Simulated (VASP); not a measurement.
VASP runs on GeOs2 (space group P4/nmm) share one base input (PBE GGA, plane waves, VASP's PBE PAW potentials (set 64)) and change the settings named in each case.

### POSCAR
```
GeOs2
1
    3.9966440000     0.0000000000     0.0000000000
    0.0000000000     3.9966440000     0.0000000000
    0.0000000000     0.0000000000     6.0982640000
Os Ge
4 2
Direct
  0.0000000000   0.0000000000   0.0000000000
  0.5000000000   0.5000000000   0.0000000000
  0.5000000000   0.0000000000   0.2700000000
  0.0000000000   0.5000000000   0.7300000000
  0.5000000000   0.0000000000   0.7000000000
  0.0000000000   0.5000000000   0.3000000000
```

INCAR:
```
# general
SYSTEM  = GeOs2
PREC    = Accurate
ENCUT   = 300
LREAL   = F
LASPH   = T   # aspherical one-centre terms

# electronic loop
EDIFF   = 1E-6   # SCF stop (eV)
NELM    = 100   # most electronic steps
ALGO    = Normal   # blocked Davidson
LMAXMIX = 6   # l cut-off of mixed one-centre charges

# smearing
ISMEAR  = -1   # Fermi-Dirac
SIGMA   = 0.05   # width (eV)

# functional
GGA     = PE   # PBE

# ions
ISIF    = 2   # forces and stress, cell fixed

# output
LWAVE   = F
LCHARG  = F
```

KPOINTS:
```
Automatic mesh
0
Gamma
3 3 2
0 0 0
```

POTCAR, in this order: Os Ge_d (PBE.64 set). Program: vasp_std.

```csv
change,E(σ→0) (eV/atom),pressure (GPa),largest force (eV/Å),−TS (eV)
base run,-8.4540,-1.79,1.653,-0.0315
"GGA removed, POTCAR Os Ge_d (LDA.64 set)",-9.5722,-13.64,1.070,-0.0332
"GGA_COMPAT = .FALSE., LNONCOLLINEAR = .TRUE., LSORBIT = .TRUE., MAGMOM = 0.0 0.0 0.0 0.0 0.0 0.0 0.0 0.0 0.0 0.0 0.0 0.0 0.0 0.0 0.0 0.0 0.0 0.0, program vasp_ncl",-8.6689,?,?,?
KPOINTS 1×1×1 Γ-centred mesh,-6.9456,6.20,3.918,-0.3352
```

### Question
Complete the blanks.

### Answer

- GGA_COMPAT = .FALSE., LNONCOLLINEAR = .TRUE., LSORBIT = .TRUE., MAGMOM = 0.0 0.0 0.0 0.0 0.0 0.0 0.0 0.0 0.0 0.0 0.0 0.0 0.0 0.0 0.0 0.0 0.0 0.0, program vasp_ncl, pressure (GPa): -1.39
- GGA_COMPAT = .FALSE., LNONCOLLINEAR = .TRUE., LSORBIT = .TRUE., MAGMOM = 0.0 0.0 0.0 0.0 0.0 0.0 0.0 0.0 0.0 0.0 0.0 0.0 0.0 0.0 0.0 0.0 0.0 0.0, program vasp_ncl, largest force (eV/Å): 1.724
- GGA_COMPAT = .FALSE., LNONCOLLINEAR = .TRUE., LSORBIT = .TRUE., MAGMOM = 0.0 0.0 0.0 0.0 0.0 0.0 0.0 0.0 0.0 0.0 0.0 0.0 0.0 0.0 0.0 0.0 0.0 0.0, program vasp_ncl, −TS (eV): -0.0416

Energies of different potentials or functionals have different zeros.  Unless said otherwise, spin-orbit coupling is left out, though it shifts the bands of the heavy elements here. At 300 eV the pressure can carry a Pulay error. The 3×3×2 mesh is coarse for this metal, so its pressures, forces and −TS aren't converged with k-points, and the small shifts from spin-orbit coupling hold for this mesh only.

Left out are runs that ran out of time, are held back, or changed the cell or the kind of run, fixed moments of cells without a moment, rows past the twelfth, gaps on odd meshes, pressures of charged cells and columns that move by less than the noise.

The structure was generated: GeOs2 was put into an ordered model structure, which need not be its known phase. The cell was not relaxed at this level, forces remain on its atoms.
